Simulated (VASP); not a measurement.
# How U changes linear Cu chain, spacing 2.521 A, part 2 of 3

Aim: follow the moments and the gap of linear Cu chain, spacing 2.521 A as U grows.

VASP 6.6.1, plane waves and PAW; the level of theory is named at each step.

So far. Step 2 (Series over U, start order fm, U 0): Energy at zero smearing: -3.81562 eV. Step 3 (Series over U, start order AFM, U 0): Energy at zero smearing: -3.81428 eV.

## (4) Series over U, start order fm, U 3

This step: LDA, DFT+U (Cu d 3 eV), spin-polarised from a ferromagnetic start; plane waves and PAW (Cu) (VASP 6.6.1).

Input file INCAR:

```
SYSTEM = Cu
PREC = Normal
ENCUT = 360
EDIFF = 1E-06
NELM = 150
ISMEAR = 1
SIGMA = 0.1
LREAL = .FALSE.
ALGO = Normal
GGA = CA
NBANDS = 20
ISPIN = 2
MAGMOM = 0.6 0.6
LDAU = .TRUE.
LDAUTYPE = 2
LDAUL = 2
LDAUU = 3
LDAUJ = 0
LDAUPRINT = 1
LASPH = .TRUE.
LMAXMIX = 4
LORBIT = 11
LWAVE = .FALSE.
LCHARG = .FALSE.
NCORE = 2
AMIX = 0.2
BMIX = 1E-04
AMIX_MAG = 0.8
BMIX_MAG = 1E-04
NEDOS = 1200
```

Input file POSCAR:

```
Cu
1.0
   12.0000000000      0.0000000000      0.0000000000
    0.0000000000     12.0000000000      0.0000000000
    0.0000000000      0.0000000000      5.0420000000
Cu
2
Direct
    0.5000000000      0.5000000000      0.0000000000
    0.5000000000      0.5000000000      0.5000000000
```

Input file KPOINTS:

```
Automatic mesh
0
Gamma
1 1 8
0 0 0
```

The projector-augmented-wave data sets are Cu (LDA family, release 64).

Command:

```sh
$ mpirun -np 2 vasp_std
```

What it wrote:

```text
[... set-up lines as in an earlier step ...]
 entering main loop
       N       E                     dE             d eps       ncg     rms          rms(c)
DAV:   1     0.135645241015E+03    0.13565E+03   -0.43365E+03   400   0.513E+02
DAV:   2     0.413425649290E+01   -0.13151E+03   -0.11747E+03   400   0.192E+02
DAV:   3    -0.184957289857E+01   -0.59838E+01   -0.59033E+01   508   0.491E+01
DAV:   4    -0.198772793680E+01   -0.13816E+00   -0.13789E+00   480   0.114E+01
[...]
DAV:  14    -0.213897992288E+01   -0.56504E-05   -0.87156E-06   512   0.338E-02    0.241E-03
DAV:  15    -0.213898123899E+01   -0.13161E-05   -0.10736E-06   356   0.133E-02    0.167E-03
DAV:  16    -0.213898179281E+01   -0.55382E-06   -0.63225E-07   248   0.673E-03
   1 F= -.21389818E+01 E0= -.21366323E+01  d E =-.704848E-02  mag=    -0.0010
```

The job ended after 17 s (2 MPI ranks of AMD EPYC 7R13 (Zen 3), shared host; peak memory 0.34 GiB).

From OUTCAR (step 4):

```text
  Total       -0.0892346     -0.0892346     -5.3375728      0.0000000     -0.0000000      0.0000000
  in kB       -0.1969149     -0.1969149    -11.7784748      0.0000000     -0.0000000      0.0000000
  external PRESSURE =      -4.0574348 kB  Pullay stress =       0.0000000 kB

 POSITION                                       TOTAL-FORCE (eV/Angst)
 -----------------------------------------------------------------------------------
      6.00000      6.00000      0.00000         0.000000      0.000000     -0.000000
      6.00000      6.00000      2.52100        -0.000000     -0.000000      0.000000
 -----------------------------------------------------------------------------------
    total drift:                                0.000000      0.000000      0.000000

  FREE ENERGIE OF THE ION-ELECTRON SYSTEM (eV)
  ---------------------------------------------------
  free  energy   TOTEN  =        -2.1389817928 eV

  energy  without entropy=       -2.1319333101  energy(sigma->0) =       -2.13663230

 magnetization (x)
# of ion       s       p       d       tot
------------------------------------------
    1        0.001   0.000   0.000   0.001
    2        0.001   0.000   0.000   0.001
--------------------------------------------------
tot          0.002   0.000   0.000   0.002

[... 2 parts as in an earlier step ...]

[... 1 further part left out ...]
[key lines of the parts left out:]
E-fermi :  -5.0344
```

A U on the itinerant d states of such a compound is hard to justify; it moves the bands at the Fermi level.

The density of states has structure finer than the step of the table below, so its rows give means over 0.5 eV, whole bins alone (the curve runs from -3.76 to 7.96 eV). Peaks (eV: height): total -1.08: 41.6, -0.71: 19.1, 6.58: 21.0, 6.87: 15.6; Cu s -0.84: 1.29, -0.43: 1.15, 0.01: 1.30, 0.74: 1.29; Cu p 3.38: 1.16, 3.75: 1.08, 4.27: 1.04, 5.00: 1.03; Cu d -1.69: 12.2, -1.08: 39.7, -0.71: 15.7.

Means over bins of 0.040 eV. Table of density of states by energy, zero at the Fermi level; means over each step; values in states/eV/cell:

```csv
energy (eV),total,Cu s,Cu p,Cu d
-3.5,0,0,0,0
-3.0,0.389,0.0683,3.8e-4,0.213
-2.5,2.25,0.360,0.0205,1.37
-2.0,2.04,0.0950,0.0311,1.63
-1.5,10.4,0.0270,0.0461,9.58
-1.0,23.8,0.417,0.0462,21.6
-0.5,5.10,0.540,0.0235,3.54
0.0,1.15,0.351,0.0505,0.0761
0.5,0.679,0.202,0.0639,0.00248
1.0,0.460,0.134,0.0424,0.00165
1.5,0.457,0.108,0.0691,0.00202
2.0,0.677,0.164,0.105,0.00308
2.5,0.00365,0,0,0
3.0,1.35,0.171,0.292,0.0150
3.5,4.12,1.7e-4,0.545,0.0336
4.0,2.13,0,0.405,0.0360
4.5,1.62,0,0.198,0.0447
5.0,3.17,0.0215,0.271,0.0776
5.5,2.20,0.248,0.00356,0.0592
6.0,4.93,0.0207,0.273,0.0879
6.5,7.84,0.294,0.233,0.115
7.0,4.93,0.00476,0.189,0.0513
7.5,3.11,0,0.0442,0.0103
```

The total moment is the log's last value; OUTCAR's line is one cycle older.

Energy at zero smearing: -2.13663 eV.

## (5) Series over U, start order AFM, U 3

This step: LDA, DFT+U (Cu d 3 eV), spin-polarised from an antiferromagnetic start; plane waves and PAW (Cu) (VASP 6.6.1).

INCAR, as its differences from that of step 4:

```diff
@@ -12,3 +12,3 @@
 ISPIN = 2
-MAGMOM = 0.6 0.6
+MAGMOM = 0.6 -0.6
 LDAU = .TRUE.
```

POSCAR is that of step 4.

KPOINTS is that of step 4.

Command:

```sh
$ mpirun -np 2 vasp_std
```

What it wrote:

```text
[... set-up lines as in an earlier step ...]
 entering main loop
       N       E                     dE             d eps       ncg     rms          rms(c)
DAV:   1     0.135612529805E+03    0.13561E+03   -0.44709E+03   400   0.527E+02
DAV:   2     0.419931526899E+01   -0.13141E+03   -0.11771E+03   400   0.192E+02
DAV:   3    -0.185886994351E+01   -0.60582E+01   -0.59362E+01   516   0.515E+01
DAV:   4    -0.199157724930E+01   -0.13271E+00   -0.13250E+00   496   0.110E+01
[...]
DAV:  11    -0.213898091762E+01    0.29368E-05   -0.52815E-05   476   0.683E-02    0.886E-03
DAV:  12    -0.213898217418E+01   -0.12566E-05   -0.10763E-05   464   0.328E-02    0.179E-03
DAV:  13    -0.213898232004E+01   -0.14586E-06   -0.29699E-07   308   0.692E-03
   1 F= -.21389823E+01 E0= -.21366315E+01  d E =-.705235E-02  mag=     0.0000
```

Wall time 14 s (2 MPI ranks); peak memory 0.33 GiB; 27 s of CPU time.

OUTCAR, selected parts (step 5):

```text
  Total       -0.0826615     -0.0826615     -5.3310908      0.0000000     -0.0000000      0.0000000
  in kB       -0.1824099     -0.1824099    -11.7641709      0.0000000     -0.0000000      0.0000000
  external PRESSURE =      -4.0429969 kB  Pullay stress =       0.0000000 kB

 POSITION                                       TOTAL-FORCE (eV/Angst)
 -----------------------------------------------------------------------------------
      6.00000      6.00000      0.00000        -0.000000     -0.000000     -0.000000
      6.00000      6.00000      2.52100         0.000000      0.000000      0.000000
 -----------------------------------------------------------------------------------
    total drift:                                0.000000      0.000000      0.000000

  FREE ENERGIE OF THE ION-ELECTRON SYSTEM (eV)
  ---------------------------------------------------
  free  energy   TOTEN  =        -2.1389823200 eV

  energy  without entropy=       -2.1319299710  energy(sigma->0) =       -2.13663154

 magnetization (x)
# of ion       s       p       d       tot
------------------------------------------
    1        0.000  -0.000   0.000   0.000
    2       -0.000   0.000  -0.000  -0.000
--------------------------------------------------
tot          0.000   0.000   0.000   0.000

[... 2 parts as in an earlier step ...]

[... 1 further part left out ...]
[key lines of the parts left out:]
E-fermi :  -5.0342
```

The density of states has structure finer than the step of the table below, so its rows give means over 0.5 eV, whole bins alone (the curve runs from -3.76 to 7.96 eV). Peaks (eV: height): total -1.08: 41.6, -0.71: 19.1, 6.58: 21.0, 6.87: 15.6; Cu s -0.84: 1.29, -0.43: 1.15, 0.01: 1.31, 0.74: 1.29; Cu p 3.38: 1.16, 3.75: 1.08, 4.27: 1.04, 5.00: 1.03; Cu d -1.69: 12.2, -1.08: 39.7, -0.71: 15.7.

Means over bins of 0.040 eV. The density of states by energy, zero at the Fermi level; means over each step; values in states/eV/cell:

```csv
energy (eV),total,Cu s,Cu p,Cu d
-3.5,0,0,0,0
-3.0,0.383,0.0673,3.7e-4,0.211
-2.5,2.26,0.362,0.0206,1.38
-2.0,2.03,0.0951,0.0312,1.62
-1.5,10.4,0.0270,0.0461,9.57
-1.0,23.8,0.415,0.0462,21.6
-0.5,5.14,0.543,0.0236,3.57
0.0,1.15,0.351,0.0505,0.0760
0.5,0.668,0.199,0.0628,0.00247
1.0,0.469,0.137,0.0434,0.00170
1.5,0.449,0.106,0.0676,0.00200
2.0,0.689,0.166,0.106,0.00313
2.5,0.00354,0,0,0
3.0,1.34,0.172,0.293,0.0150
3.5,4.11,1.8e-4,0.544,0.0332
4.0,2.13,0,0.406,0.0361
4.5,1.63,0,0.200,0.0452
5.0,3.17,0.0215,0.272,0.0775
5.5,2.20,0.248,0.00348,0.0594
6.0,4.94,0.0208,0.273,0.0880
6.5,7.83,0.293,0.233,0.115
7.0,4.91,0.00483,0.190,0.0523
7.5,3.13,0,0.0248,0.0174
```

Energy at zero smearing: -2.13663 eV.

## (6) Series over U, start order fm, U 4

This step: LDA, DFT+U (Cu d 4 eV), spin-polarised from a ferromagnetic start; plane waves and PAW (Cu) (VASP 6.6.1).

INCAR, as its differences from that of step 5:

```diff
@@ -12,8 +12,8 @@
 ISPIN = 2
-MAGMOM = 0.6 -0.6
+MAGMOM = 0.6 0.6
 LDAU = .TRUE.
-LDAUTYPE = 2
+LDAUTYPE = 1
 LDAUL = 2
-LDAUU = 3
-LDAUJ = 0
+LDAUU = 4
+LDAUJ = 0.9
 LDAUPRINT = 1
```

POSCAR is that of step 5.

KPOINTS is that of step 5.

Command:

```sh
$ mpirun -np 2 vasp_std
```

What it wrote:

```text
[... set-up lines as in an earlier step ...]
 entering main loop
       N       E                     dE             d eps       ncg     rms          rms(c)
DAV:   1     0.135888831174E+03    0.13589E+03   -0.43424E+03   400   0.513E+02
DAV:   2     0.418722061581E+01   -0.13170E+03   -0.11801E+03   400   0.192E+02
DAV:   3    -0.179571069444E+01   -0.59829E+01   -0.59048E+01   508   0.492E+01
DAV:   4    -0.193247807814E+01   -0.13677E+00   -0.13651E+00   480   0.114E+01
[...]
DAV:  14    -0.208534230709E+01   -0.68143E-05   -0.13094E-05   528   0.417E-02    0.226E-03
DAV:  15    -0.208534339912E+01   -0.10920E-05   -0.76934E-07   344   0.111E-02    0.162E-03
DAV:  16    -0.208534401078E+01   -0.61165E-06   -0.72212E-07   256   0.779E-03
   1 F= -.20853440E+01 E0= -.20829946E+01  d E =-.704820E-02  mag=    -0.0012
```

Wall time 17 s (2 MPI ranks); peak memory 0.34 GiB; 33 s of CPU time.

OUTCAR, selected parts (step 6):

```text
  Total       -0.0925051     -0.0925051     -5.3259809      0.0000000      0.0000000     -0.0000000
  in kB       -0.2041319     -0.2041319    -11.7528950      0.0000000      0.0000000     -0.0000000
  external PRESSURE =      -4.0537196 kB  Pullay stress =       0.0000000 kB

  FREE ENERGIE OF THE ION-ELECTRON SYSTEM (eV)
  ---------------------------------------------------
  free  energy   TOTEN  =        -2.0853440108 eV

  energy  without entropy=       -2.0782958058  energy(sigma->0) =       -2.08299461

[... 4 parts as in an earlier step ...]

[... 1 further part left out ...]
[key lines of the parts left out:]
E-fermi :  -5.0315
```

The total moment is the log's last value; OUTCAR's line is one cycle older.

Energy at zero smearing: -2.08299 eV.

## (7) Series over U, start order AFM, U 4

This step: LDA, DFT+U (Cu d 4 eV), spin-polarised from an antiferromagnetic start; plane waves and PAW (Cu) (VASP 6.6.1).

INCAR, as its differences from that of step 6:

```diff
@@ -12,3 +12,3 @@
 ISPIN = 2
-MAGMOM = 0.6 0.6
+MAGMOM = 0.6 -0.6
 LDAU = .TRUE.
```

POSCAR is that of step 6.

KPOINTS is that of step 6.

Command:

```sh
$ mpirun -np 2 vasp_std
```

What it wrote:

```text
[... set-up lines as in an earlier step ...]
 entering main loop
       N       E                     dE             d eps       ncg     rms          rms(c)
DAV:   1     0.135856305860E+03    0.13586E+03   -0.44769E+03   400   0.527E+02
DAV:   2     0.425661830141E+01   -0.13160E+03   -0.11823E+03   400   0.192E+02
DAV:   3    -0.180486028531E+01   -0.60615E+01   -0.59398E+01   516   0.517E+01
DAV:   4    -0.193618701300E+01   -0.13133E+00   -0.13112E+00   496   0.110E+01
[...]
DAV:  11    -0.208534298150E+01    0.22108E-05   -0.56838E-05   480   0.752E-02    0.744E-03
DAV:  12    -0.208534438500E+01   -0.14035E-05   -0.83522E-06   448   0.342E-02    0.162E-03
DAV:  13    -0.208534453326E+01   -0.14826E-06   -0.38549E-07   312   0.776E-03
   1 F= -.20853445E+01 E0= -.20829938E+01  d E =-.705235E-02  mag=    -0.0000
```

Wall time 15 s (2 MPI ranks); peak memory 0.33 GiB.

From OUTCAR (step 7):

```text
  Total       -0.0927756     -0.0927756     -5.3262894      0.0000000      0.0000000     -0.0000000
  in kB       -0.2047288     -0.2047288    -11.7535757      0.0000000      0.0000000     -0.0000000
  external PRESSURE =      -4.0543444 kB  Pullay stress =       0.0000000 kB

  FREE ENERGIE OF THE ION-ELECTRON SYSTEM (eV)
  ---------------------------------------------------
  free  energy   TOTEN  =        -2.0853445333 eV

  energy  without entropy=       -2.0782921838  energy(sigma->0) =       -2.08299375

[... 4 parts as in an earlier step ...]

[... 1 further part left out ...]
[key lines of the parts left out:]
E-fermi :  -5.0312
```

Energy at zero smearing: -2.08299 eV.

## (8) Series over U, start order fm, U 5

This step: LDA, DFT+U (Cu d 5 eV), spin-polarised from a ferromagnetic start; plane waves and PAW (Cu) (VASP 6.6.1).

INCAR, as its differences from that of step 7:

```diff
@@ -12,8 +12,8 @@
 ISPIN = 2
-MAGMOM = 0.6 -0.6
+MAGMOM = 0.6 0.6
 LDAU = .TRUE.
-LDAUTYPE = 1
+LDAUTYPE = 2
 LDAUL = 2
-LDAUU = 4
-LDAUJ = 0.9
+LDAUU = 5
+LDAUJ = 0
 LDAUPRINT = 1
```

POSCAR is that of step 7.

KPOINTS is that of step 7.

Command:

```sh
$ mpirun -np 2 vasp_std
```

What it wrote:

```text
[... set-up lines as in an earlier step ...]
 entering main loop
       N       E                     dE             d eps       ncg     rms          rms(c)
DAV:   1     0.139797957743E+03    0.13980E+03   -0.44596E+03   400   0.514E+02
DAV:   2     0.536616846284E+01   -0.13443E+03   -0.12592E+03   412   0.198E+02
DAV:   3    -0.826139232184E+00   -0.61923E+01   -0.61536E+01   496   0.529E+01
DAV:   4    -0.953760041498E+00   -0.12762E+00   -0.12749E+00   464   0.114E+01
[...]
DAV:  15    -0.115316730764E+01   -0.17526E-05   -0.17493E-06   372   0.164E-02    0.199E-03
DAV:  16    -0.115316941289E+01   -0.21052E-05   -0.13738E-05   560   0.411E-02    0.891E-04
DAV:  17    -0.115316939177E+01    0.21123E-07   -0.10801E-06   356   0.132E-02
   1 F= -.11531694E+01 E0= -.11508188E+01  d E =-.705179E-02  mag=     0.0007
```

The job ended after 18 s (2 MPI ranks; peak memory 0.33 GiB).

Parts of OUTCAR (step 8):

```text
  Total       -0.1360689     -0.1360689     -5.1801696      0.0000000     -0.0000000      0.0000000
  in kB       -0.3002647     -0.3002647    -11.4311316      0.0000000     -0.0000000      0.0000000
  external PRESSURE =      -4.0105537 kB  Pullay stress =       0.0000000 kB

 POSITION                                       TOTAL-FORCE (eV/Angst)
 -----------------------------------------------------------------------------------
      6.00000      6.00000      0.00000        -0.000000      0.000000      0.000000
      6.00000      6.00000      2.52100         0.000000      0.000000      0.000000
 -----------------------------------------------------------------------------------
    total drift:                                0.000000      0.000000      0.000000

  FREE ENERGIE OF THE ION-ELECTRON SYSTEM (eV)
  ---------------------------------------------------
  free  energy   TOTEN  =        -1.1531693918 eV

  energy  without entropy=       -1.1461176022  energy(sigma->0) =       -1.15081880

 magnetization (x)
# of ion       s       p       d       tot
------------------------------------------
    1       -0.000  -0.000  -0.000  -0.000
    2       -0.000  -0.000  -0.000  -0.000
--------------------------------------------------
tot         -0.001  -0.000  -0.000  -0.001

[... 2 parts as in an earlier step ...]

[... 1 further part left out ...]
[key lines of the parts left out:]
E-fermi :  -4.9386
```

Energy at zero smearing: -1.15082 eV.

## (9) Series over U, start order AFM, U 5

This step: LDA, DFT+U (Cu d 5 eV), spin-polarised from an antiferromagnetic start; plane waves and PAW (Cu) (VASP 6.6.1).

INCAR, as its differences from that of step 8:

```diff
@@ -12,3 +12,3 @@
 ISPIN = 2
-MAGMOM = 0.6 0.6
+MAGMOM = 0.6 -0.6
 LDAU = .TRUE.
```

POSCAR is that of step 8.

KPOINTS is that of step 8.

Command:

```sh
$ mpirun -np 2 vasp_std
```

What it wrote:

```text
[... set-up lines as in an earlier step ...]
 entering main loop
       N       E                     dE             d eps       ncg     rms          rms(c)
DAV:   1     0.139735858754E+03    0.13974E+03   -0.45979E+03   400   0.528E+02
DAV:   2     0.546326020558E+01   -0.13427E+03   -0.12710E+03   420   0.198E+02
DAV:   3    -0.836916050886E+00   -0.63002E+01   -0.62678E+01   500   0.561E+01
DAV:   4    -0.956389704772E+00   -0.11947E+00   -0.11932E+00   488   0.110E+01
[...]
DAV:  11    -0.115316659564E+01   -0.14046E-04   -0.33195E-05   504   0.711E-02    0.169E-02
DAV:  12    -0.115316853687E+01   -0.19412E-05   -0.71843E-05   448   0.403E-02    0.297E-03
DAV:  13    -0.115316923640E+01   -0.69953E-06   -0.24036E-06   428   0.239E-02
   1 F= -.11531692E+01 E0= -.11508185E+01  d E =-.705218E-02  mag=     0.0000
```

The job ended after 15 s (2 MPI ranks; peak memory 0.33 GiB; 29 s of CPU time).

OUTCAR, selected parts (step 9):

```text
  Total       -0.1266917     -0.1266917     -5.1677986      0.0000000      0.0000000     -0.0000000
  in kB       -0.2795719     -0.2795719    -11.4038324      0.0000000      0.0000000     -0.0000000
  external PRESSURE =      -3.9876587 kB  Pullay stress =       0.0000000 kB

  FREE ENERGIE OF THE ION-ELECTRON SYSTEM (eV)
  ---------------------------------------------------
  free  energy   TOTEN  =        -1.1531692364 eV

  energy  without entropy=       -1.1461170533  energy(sigma->0) =       -1.15081851

[... 4 parts as in an earlier step ...]

[... 1 further part left out ...]
[key lines of the parts left out:]
E-fermi :  -4.9382
```

Energy at zero smearing: -1.15082 eV.

## (10) Series over U, start order fm, U 8

This step: LDA, DFT+U (Cu d 8 eV), spin-polarised from a ferromagnetic start; plane waves and PAW (Cu) (VASP 6.6.1).

INCAR, as its differences from that of step 9:

```diff
@@ -12,3 +12,3 @@
 ISPIN = 2
-MAGMOM = 0.6 -0.6
+MAGMOM = 0.6 0.6
 LDAU = .TRUE.
@@ -16,3 +16,3 @@
 LDAUL = 2
-LDAUU = 5
+LDAUU = 8
 LDAUJ = 0
```

POSCAR is that of step 9.

KPOINTS is that of step 9.

Command:

```sh
$ mpirun -np 2 vasp_std
```

What it wrote:

```text
[... set-up lines as in an earlier step ...]
 entering main loop
       N       E                     dE             d eps       ncg     rms          rms(c)
DAV:   1     0.143520755225E+03    0.14352E+03   -0.46650E+03   400   0.515E+02
DAV:   2     0.873116945502E+01   -0.13479E+03   -0.13114E+03   420   0.202E+02
DAV:   3     0.555459389765E+00   -0.81757E+01   -0.81372E+01   476   0.628E+01
DAV:   4     0.369127537470E+00   -0.18633E+00   -0.18625E+00   464   0.146E+01
[...]
DAV:  16     0.144436096458E+00   -0.39782E-05   -0.97416E-06   472   0.375E-02    0.220E-03
DAV:  17     0.144432495872E+00   -0.36006E-05   -0.35354E-05   452   0.731E-02    0.104E-03
DAV:  18     0.144432335473E+00   -0.16040E-06   -0.10661E-06   352   0.127E-02
   1 F= 0.14443234E+00 E0= 0.14678311E+00  d E =-.705232E-02  mag=     0.0025
```

Run time: 18 s. Hardware: 2 MPI ranks; peak memory 0.33 GiB; 34 s of CPU time.

(Continued in part 3 of 3.)

[Lines on the potential files, build, host, timing and source positions are cut from VASP's logs without a mark.]

[Logs are printed without paths, hosts, clocks, repeated set-up lines and the standing remarks that a program may print on its own settings, such as how far it seeks lower states.]

[Hosts, paths, dates, database ids (printed as entryN), source tags and the programs' standing remarks are cut or masked in the printed files.]

[Runs that stopped without an error message from VASP are left out.]

[In band tables of VASP the shares of atoms and orbitals are scaled to a sum of 1 inside the atoms' spheres.]
